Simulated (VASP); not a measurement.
# CsCrI3 in VASP: a series of runs

CsCrI3 is run at these levels: r2SCAN; tasks: single point.

All numbers are computed with VASP 6.6.1; they aren't measurements. Logs are shortened: lines on timing, memory, paths and dates and some standing lists are left out, and cuts for length are marked.

## Step 1: The cell of the first run

The typed cell holds 10 atoms: a = 8.115 Å, b = 8.115 Å, c = 6.958 Å, α = 90.00°, β = 90.00°, γ = 60.00°.

## Step 2: Single point, r2SCAN

POSCAR reads:

```
CsCrI3
1.0
    4.0573490000      7.0275340000      0.0000000000
   -4.0573490000      7.0275340000      0.0000000000
    0.0000000000      0.0000000000      6.9575940000
I Cr Cs
6 2 2
Direct
    0.1614000000      0.6772000000      0.2715000000
    0.3228000000      0.8386000000      0.7715000000
    0.1614000000      0.1614000000      0.2715000000
    0.8386000000      0.3228000000      0.7715000000
    0.6772000000      0.1614000000      0.2715000000
    0.8386000000      0.8386000000      0.7715000000
    0.0000000000      0.0000000000      0.9954000000
    0.0000000000      0.0000000000      0.4954000000
    0.3333000000      0.3334000000      0.7500000000
    0.6666000000      0.6667000000      0.2500000000
```

INCAR.step1 reads:

```
SYSTEM = CsCrI3
PREC = Accurate ; ENCUT = 520
ISMEAR = -1 ; SIGMA = 0.1
LREAL = .False. ; LASPH = .True.
NELM = 100 ; NBANDS = 53
GGA = PE ; ALGO = Normal
EDIFF = 1E-4 ; LWAVE = .True.
LCHARG = .False.
```

INCAR.step2 reads:

```
SYSTEM = CsCrI3
PREC = Accurate ; ENCUT = 520
EDIFF = 1E-7 ; ISMEAR = -1
SIGMA = 0.1 ; LREAL = .False.
LASPH = .True. ; NELM = 100
ALGO = Normal ; ISIF = 2
LWAVE = .False. ; LCHARG = .False.
METAGGA = R2SCAN ; LMIXTAU = .True.
NBANDS = 53 ; ISTART = 1
```

KPOINTS reads:

```
regular mesh
0
Gamma
  3 3 3
  0 0 0
```

Potentials or basis: VASP PAW PBE potentials, release 64 (I, Cr_pv, Cs_sv).

The run is started by

```
> cat potpaw_PBE.64/I/POTCAR potpaw_PBE.64/Cr_pv/POTCAR potpaw_PBE.64/Cs_sv/POTCAR > POTCAR
> cp INCAR.step1 INCAR
> mpirun -np 1 vasp_std > vasp.out
> cp INCAR.step2 INCAR
> mpirun -np 1 vasp_std > vasp.out
```

OUTCAR:

```text
SYSTEM = CsCrI3
   PREC = Accurate
   ENCUT = 520
   EDIFF = 1E-7
   ISMEAR = -1
   LREAL = .False.
   LASPH = .True.
   NELM = 100
   ISIF = 2
   METAGGA = R2SCAN
   ISTART = 1

 ion  position               nearest neighbor table
   1  0.161  0.677  0.272-   8 2.75   7 2.97
   2  0.323  0.839  0.772-   7 2.75   8 2.97
   3  0.161  0.161  0.272-   8 2.75   7 2.97
   4  0.839  0.323  0.772-   7 2.75   8 2.97
   5  0.677  0.161  0.272-   8 2.75   7 2.97
   6  0.839  0.839  0.772-   7 2.75   8 2.97
   7  0.000  0.000  0.995-   6 2.75   4 2.75   2 2.75   3 2.97   5 2.97   1 2.97
   8  0.000  0.000  0.495-   3 2.75   1 2.75   5 2.75   6 2.97   2 2.97   4 2.97
   9  0.333  0.333  0.750-
  10  0.667  0.667  0.250-

  LATTYP: Found a hexagonal cell.
 ALAT       =     8.1146974700
 C/A-ratio  =     0.8574064561

  Lattice vectors:

 A1 = (   4.0573490000,  -7.0275340000,   0.0000000000)
 A2 = (   4.0573490000,   7.0275340000,   0.0000000000)
 A3 = (   0.0000000000,   0.0000000000,   6.9575940000)

Analysis of symmetry for initial positions (statically):
=====================================================================
 Subroutine PRICEL returns:
 Original cell was already a primitive cell.

 Routine SETGRP: Setting up the symmetry group for a
 hexagonal supercell.

 Subroutine GETGRP returns: Found  2 space group operations
 (whereof  1 operations were pure point group operations)
 out of a pool of 24 trial point group operations.

The static configuration has the point symmetry C_1 .
 The point group associated with its full space group is C_1h.

Analysis of symmetry for dynamics (positions and initial velocities):
=====================================================================
 Subroutine PRICEL returns:
 Original cell was already a primitive cell.

 Routine SETGRP: Setting up the symmetry group for a
 hexagonal supercell.

 Subroutine GETGRP returns: Found  2 space group operations
 (whereof  1 operations were pure point group operations)
 out of a pool of 24 trial point group operations.

The dynamic configuration has the point symmetry C_1 .
 The point group associated with its full space group is C_1h.

 Subroutine INISYM returns: Found  2 space group operations
 (whereof  1 operations are pure point group operations),
 and found     1 'primitive' translations

----------------------------------------------------------------------------------------

                                     Primitive cell

  volume of cell :     396.7660

  direct lattice vectors                    reciprocal lattice vectors
     4.057349000  7.027534000  0.000000000     0.123233175  0.071148713  0.000000000
    -4.057349000  7.027534000  0.000000000    -0.123233175  0.071148713  0.000000000
     0.000000000  0.000000000  6.957594000     0.000000000  0.000000000  0.143727846

  length of vectors
     8.114697470  8.114697470  6.957594000     0.142297417  0.142297417  0.143727846

  position of ions in fractional coordinates (direct lattice)
     0.161400000  0.677200000  0.271500000
     0.322800000  0.838600000  0.771500000
     0.161400000  0.161400000  0.271500000
     0.838600000  0.322800000  0.771500000
     0.677200000  0.161400000  0.271500000
     0.838600000  0.838600000  0.771500000
     0.000000000  0.000000000  0.995400000
     0.000000000  0.000000000  0.495400000
     0.333300000  0.333400000  0.750000000
     0.666600000  0.666700000  0.250000000

  ion indices of the primitive-cell ions
   primitive index   ion index
                 1           1
                 2           2
                 3           3
                 4           4
                 5           5
                 6           6
                 7           7
                 8           8
                 9           9
                10          10

----------------------------------------------------------------------------------------

 KPOINTS: regular mesh

Automatic generation of k-mesh.
 Grid dimensions read from file:
 generate k-points for:    3    3    3

 Generating k-lattice:

  Cartesian coordinates                     Fractional coordinates (reciprocal lattice)
     0.041077725  0.023716238  0.000000000     0.333333333  0.000000000  0.000000000
    -0.041077725  0.023716238  0.000000000     0.000000000  0.333333333  0.000000000
     0.000000000  0.000000000  0.047909282     0.000000000  0.000000000  0.333333333

  Length of vectors
     0.047432472  0.047432472  0.047909282

  Shift w.r.t. Gamma in fractional coordinates (k-lattice)
     0.000000000  0.000000000  0.000000000

 Subroutine IBZKPT returns following result:
 ===========================================

 Found     10 irreducible k-points:

 Following reciprocal coordinates:
            Coordinates               Weight
  0.000000  0.000000  0.000000      1.000000
  0.333333  0.000000  0.000000      4.000000
  0.333333  0.333333  0.000000      2.000000
 -0.333333  0.333333  0.000000      2.000000
  0.000000  0.000000  0.333333      2.000000
  0.333333  0.000000  0.333333      4.000000
  0.333333  0.333333  0.333333      4.000000
  0.000000  0.333333  0.333333      4.000000
 -0.333333  0.333333  0.333333      2.000000
  0.333333 -0.333333  0.333333      2.000000
   k-points           NKPTS =     10   k-points in BZ     NKDIM =     10   number of bands    NBANDS=     53
   number of dos      NEDOS =    301   number of ions     NIONS =     10
   total plane-waves  NPLWV = 194400
   dimension x,y,z NGX =    60 NGY =   60 NGZ =   54
   dimension x,y,z NGXF=   120 NGYF=  120 NGZF=  108
   ions per type =               6   2   2
   NGX,Y,Z   is equivalent  to a cutoff of  12.29, 12.29, 12.90 a.u.
   NGXF,Y,Z  is equivalent  to a cutoff of  24.58, 24.58, 25.81 a.u.
 SYSTEM =  CsCrI3
   PREC   = accura    normal or accurate (medium, high low for compatibility)
   ISTART =      1    job   : 0-new  1-cont  2-samecut
   ICHARG =      0    charge: 1-file 2-atom 10-const
   ISPIN  =      1    spin polarized calculation?
   LNONCOLLINEAR =      F non collinear calculations
   LSORBIT =      F    spin-orbit coupling
   LASPH  =      T    aspherical Exc in radial PAW
   ENCUT  =  520.0 eV  38.22 Ry    6.18 a.u.  15.09 15.09 12.94*2*pi/ulx,y,z
   NELM   =    100;   NELMIN=  2; NELMDL=  0     # of ELM steps
   EDIFF  = 0.1E-06   stopping-criterion for ELM
   LREAL  =      F    real-space projection
   EDIFFG = 0.1E-05   stopping-criterion for IOM
   NSW    =      0    number of steps for IOM
   IBRION =     -1    ionic relax: 0-MD 1-quasi-New 2-CG
   NFREE  =      0    steps in history (QN), initial steepest desc. (CG)
   ISIF   =      2    stress and relaxation
   ISYM   =      2    0-nonsym 1-usesym 2-fastsym
   POTIM  = 0.5000    time-step for ionic-motion
   TEBEG  =    0.0;   TEEND  =   0.0 temperature during run
   PSTRESS=    0.0 pullay stress
   NELECT =      84.0000    total number of electrons
   NUPDOWN=      -1.0000    fix difference up-down
   EMIN   =  10.00;   EMAX   =-10.00  energy-range for DOS
   EFERMI =   0.00;   METHOD = LEGACY
   ISMEAR =    -1;   SIGMA  =   0.10  broadening in eV -4-tet -1-fermi 0-gaus
   EFERMI_NEDOS =   21; number of points for ismear=-14 and -15
   IALGO  =     38    algorithm
   IMIX   =      4    mixing-type and parameters
     AMIX     =   0.40;   BMIX     =  1.00
     AMIX_MAG =   1.60;   BMIX_MAG =  1.00
  volume/ion in A,a.u.               =      39.68       267.75
  Fermi-wavevector in a.u.,A,eV,Ry     =   0.975715  1.843835 12.953024  0.952020
  Thomas-Fermi vector in A             =   2.106277
   LORBIT       =      0    0 simple, 1 ext, 2 COOP (PROOUT), +10 PAW based schemes
   METAGGA = R2SCAN    functional components
   LHFCALC =     F    Hartree Fock is set to
   AEXX    =    0.0000 exact exchange contribution
   IVDW    =     0    specifies the selected vdW correction
   LEPSILON=     F    determine dielectric tensor
   LRPA    =     F    only Hartree local field effects (RPA)
 non-spin polarized calculation
  energy-cutoff  :      520.00
  volume of cell :      396.77
 maximum number of plane-waves:     10697
   NGX = 31   NGY = 31   NGZ = 25

 number of electron      84.0000012 magnetization

 Free energy of the ion-electron system (eV)
  ---------------------------------------------------
  ext. energy  EPLUGINS =         0.00000000
  ---------------------------------------------------
  free energy    TOTEN  =      -233.13261002 eV

  energy without entropy =     -232.67128150  energy(sigma->0) =     -232.90194576

 E-fermi :   3.5147     XC(G=0):  -8.5280

 val. band max:        3.4984194311   @ k =   0.3333   0.3333   0.3333
 cond. band min:       3.5332213502   @ k =  -0.3333   0.3333   0.0000
 fundamental gap:      0.0348019191
 Fermi energy:         3.5147004576

 k-point     1 :       0.0000    0.0000    0.0000
  band No.  band energies     occupation
      1     -41.0873      2.00000
      2     -41.0688      2.00000
      3     -40.9078      2.00000
      4     -40.9077      2.00000
      5     -40.9057      2.00000
      6     -40.9057      2.00000
[... 45 lines left out ...]
     52       7.2332      0.00000
     53       7.4413      0.00000

 k-point     2 :       0.3333    0.0000    0.0000
  band No.  band energies     occupation
      1     -41.0873      2.00000
      2     -41.0688      2.00000
      3     -40.9078      2.00000
      4     -40.9077      2.00000
      5     -40.9057      2.00000
      6     -40.9057      2.00000
[... 45 lines left out ...]
     52       7.5681      0.00000
     53       7.8232      0.00000

 k-point     3 :       0.3333    0.3333    0.0000
  band No.  band energies     occupation
      1     -41.0873      2.00000
      2     -41.0688      2.00000
      3     -40.9078      2.00000
      4     -40.9077      2.00000
      5     -40.9057      2.00000
      6     -40.9057      2.00000
[... 45 lines left out ...]
     52       7.5681      0.00000
     53       7.8231      0.00000

 k-point     4 :      -0.3333    0.3333    0.0000
  band No.  band energies     occupation
      1     -41.0873      2.00000
      2     -41.0688      2.00000
      3     -40.9078      2.00000
      4     -40.9077      2.00000
      5     -40.9057      2.00000
      6     -40.9057      2.00000
[... 45 lines left out ...]
     52       8.1306      0.00000
     53       8.1307      0.00000

 k-point     5 :       0.0000    0.0000    0.3333
  band No.  band energies     occupation
      1     -41.0827      2.00000
      2     -41.0734      2.00000
      3     -40.9073      2.00000
      4     -40.9072      2.00000
      5     -40.9062      2.00000
      6     -40.9062      2.00000
[... 45 lines left out ...]
     52       6.9145      0.00000
     53       7.3363      0.00000

 k-point     6 :       0.3333    0.0000    0.3333
  band No.  band energies     occupation
      1     -41.0827      2.00000
      2     -41.0734      2.00000
      3     -40.9073      2.00000
      4     -40.9072      2.00000
      5     -40.9062      2.00000
      6     -40.9062      2.00000
[... 45 lines left out ...]
     52       7.5140      0.00000
     53       7.7724      0.00000

 k-point     7 :       0.3333    0.3333    0.3333
  band No.  band energies     occupation
      1     -41.0827      2.00000
      2     -41.0734      2.00000
      3     -40.9073      2.00000
      4     -40.9072      2.00000
      5     -40.9062      2.00000
      6     -40.9062      2.00000
[... 45 lines left out ...]
     52       7.5140      0.00000
     53       7.7724      0.00000

 k-point     8 :       0.0000    0.3333    0.3333
  band No.  band energies     occupation
      1     -41.0827      2.00000
      2     -41.0734      2.00000
      3     -40.9073      2.00000
      4     -40.9072      2.00000
      5     -40.9062      2.00000
      6     -40.9062      2.00000
[... 45 lines left out ...]
     52       7.5139      0.00000
     53       7.7724      0.00000

 k-point     9 :      -0.3333    0.3333    0.3333
  band No.  band energies     occupation
      1     -41.0827      2.00000
      2     -41.0734      2.00000
      3     -40.9073      2.00000
      4     -40.9072      2.00000
      5     -40.9062      2.00000
      6     -40.9062      2.00000
[... 45 lines left out ...]
     52       7.8719      0.00000
     53       7.9712      0.00000

 k-point    10 :       0.3333   -0.3333    0.3333
  band No.  band energies     occupation
      1     -41.0827      2.00000
      2     -41.0734      2.00000
      3     -40.9073      2.00000
      4     -40.9072      2.00000
      5     -40.9062      2.00000
      6     -40.9062      2.00000
[... 45 lines left out ...]
     52       7.8719      0.00000
     53       7.9712      0.00000

------------------------ aborting loop because EDIFF is reached ----------------------------------------

  FORCE on cell =-STRESS in cart. coord.  units (eV):
  Direction    XX          YY          ZZ          XY          YZ          ZX
  --------------------------------------------------------------------------------------
  -------------------------------------------------------------------------------------
  Total       -3.5165867     -3.5178550     -7.9980996      0.0000000      0.0000000      0.0000896
  in kB      -14.2002999    -14.2054211    -32.2970600      0.0000000      0.0000000      0.0003619
  external PRESSURE =     -20.2342604 kB  Pullay stress =       0.0000000 kB

 VOLUME and BASIS-vectors are now :
 -----------------------------------------------------------------------------
  energy-cutoff  :      520.00
  volume of cell :      396.77
      direct lattice vectors                 reciprocal lattice vectors
     4.057349000  7.027534000  0.000000000     0.123233175  0.071148713  0.000000000
    -4.057349000  7.027534000  0.000000000    -0.123233175  0.071148713  0.000000000
     0.000000000  0.000000000  6.957594000     0.000000000  0.000000000  0.143727846

 POSITION                                       TOTAL-FORCE (eV/Angst)
 -----------------------------------------------------------------------------------
     -2.09278      5.89329      1.88899        -0.515734      0.297578     -0.191976
     -2.09278      8.16178      5.36778        -0.515734     -0.297578     -0.191976
      0.00000      2.26849      1.88899        -0.000248     -0.595570     -0.191913
      2.09278      8.16178      5.36778         0.515719     -0.297658     -0.191931
      2.09278      5.89329      1.88899         0.515719      0.297658     -0.191931
      0.00000     11.78658      5.36778        -0.000248      0.595570     -0.191913
      0.00000      0.00000      6.92559        -0.000051     -0.000038      0.533249
      0.00000      0.00000      3.44679        -0.000051      0.000038      0.533249
     -0.00041      4.68526      5.21820         0.000314     -0.000196      0.042571
     -0.00041      9.36981      1.73940         0.000314      0.000196      0.042571
 -----------------------------------------------------------------------------------
    total drift:                               -0.000022     -0.000000      0.004011

  FREE ENERGIE OF THE ION-ELECTRON SYSTEM (eV)
  ---------------------------------------------------
  free  energy   TOTEN  =      -233.1326100170 eV

  energy  without entropy=     -232.6712815033  energy(sigma->0) =     -232.90194576
```

Run time: 43 min. Hardware: 1 thread of Intel Xeon 8259CL, shared host; peak memory 0.61 GiB.

What came out:

```yaml
Free_energy: -233.1326 eV
Pressure: -2.0 GPa
Largest_force: 0.626 eV/Å
Band_gap_on_the_k_mesh: zero (bands 42 and 43 overlap by 0.15 eV)
```

Forces in eV/Å, atoms in the order of the input:
```
I   -0.516  0.298 -0.192
I   -0.516 -0.298 -0.192
I    0.000 -0.596 -0.192
I    0.516 -0.298 -0.192
I    0.516  0.298 -0.192
I    0.000  0.596 -0.192
Cr   0.000  0.000  0.533
Cr   0.000  0.000  0.533
Cs   0.000  0.000  0.043
Cs   0.000  0.000  0.043
```

Stress tensor (GPa, compression positive):
```
-1.42  0.00  0.00
 0.00 -1.42  0.00
 0.00  0.00 -3.23
```

Levels at points of the mesh, in eV from the Fermi level:
| k point | band 39 | band 40 | band 41 | band 42 | band 43 | band 44 | band 45 | band 46 | band 47 | band 48 |
| --- | --- | --- | --- | --- | --- | --- | --- | --- | --- | --- |
| (0.00, 0.00, 0.00) | -0.68 | -0.25 | -0.25 | -0.12 | -0.12 | 0.51 | 1.04 | 1.04 | 1.75 | 1.76 |

Caveat: the PAW data sets were made with another functional, which shifts forces and pressure a little; spin-orbit coupling is left out, which moves the levels of the heavy elements; the run has no spin polarisation; semilocal functionals often make such compounds metallic where correlation or magnetic order opens a gap, which also shifts bond lengths.

## Step 3: Single point, r2SCAN

POSCAR is that of step 2.

INCAR.step1 reads:

```
PREC = Accurate
ENCUT = 520
ISMEAR = -1
SIGMA = 0.1
LREAL = F
LASPH = T
NELM = 80
NBANDS = 53
GGA = PE
ALGO = Normal
EDIFF = 1E-4
LWAVE = T
LCHARG = F
```

INCAR.step2 reads:

```
PREC = Accurate
ENCUT = 520
EDIFF = 1E-7
ISMEAR = -1
SIGMA = 0.1
LREAL = F
LASPH = T
NELM = 80
ALGO = Normal
ISIF = 2
LWAVE = F
LCHARG = F
METAGGA = R2SCAN
LMIXTAU = T
NBANDS = 53
ISTART = 1
```

KPOINTS reads:

```
Automatic mesh
0
Gamma
  3 3 3
```

Potentials or basis: VASP PAW PBE potentials, release 64 (I, Cr_pv, Cs_sv).

The run is started by

```
> cat potpaw_PBE.64/I/POTCAR potpaw_PBE.64/Cr_pv/POTCAR potpaw_PBE.64/Cs_sv/POTCAR > POTCAR
> cp INCAR.step1 INCAR
> mpirun -np 1 vasp_std > vasp.out
> cp INCAR.step2 INCAR
> mpirun -np 1 vasp_std > vasp.out
```

Run time: 38 min. Hardware: 1 thread of Intel Xeon 8259CL, shared host; peak memory 0.61 GiB.

It converged, with:

```yaml
Free_energy: -233.1326 eV
Pressure: -2.0 GPa
Largest_force: 0.626 eV/Å
Band_gap_on_the_k_mesh: zero (bands 42 and 43 overlap by 0.15 eV)
```

Forces on the atoms (eV/Å):
```
I   -0.516  0.298 -0.192
I   -0.516 -0.298 -0.192
I    0.000 -0.596 -0.192
I    0.516 -0.298 -0.192
I    0.516  0.298 -0.192
I    0.000  0.596 -0.192
Cr   0.000  0.000  0.533
Cr   0.000  0.000  0.533
Cs   0.000  0.000  0.043
Cs   0.000  0.000  0.043
```

Stress tensor (GPa, compression positive):
```
-1.42  0.00  0.00
 0.00 -1.42  0.00
 0.00  0.00 -3.23
```

Levels at points of the mesh, in eV from the Fermi level:
```
           k point  band 41  band 42  band 43  band 44  band 45  band 46
(0.00, 0.00, 0.00)    -0.25    -0.12    -0.12     0.51     1.04     1.04
```

Caveat: the PAW data sets were made with another functional, which shifts forces and pressure a little; spin-orbit coupling is left out, which moves the levels of the heavy elements; the run has no spin polarisation; semilocal functionals often make such compounds metallic where correlation or magnetic order opens a gap, which also shifts bond lengths. Spin polarisation is off, so any magnetic state and its effect on volume and gap are missing.

The gap in the log of VASP goes by the Fermi energy; the results here count the filled bands.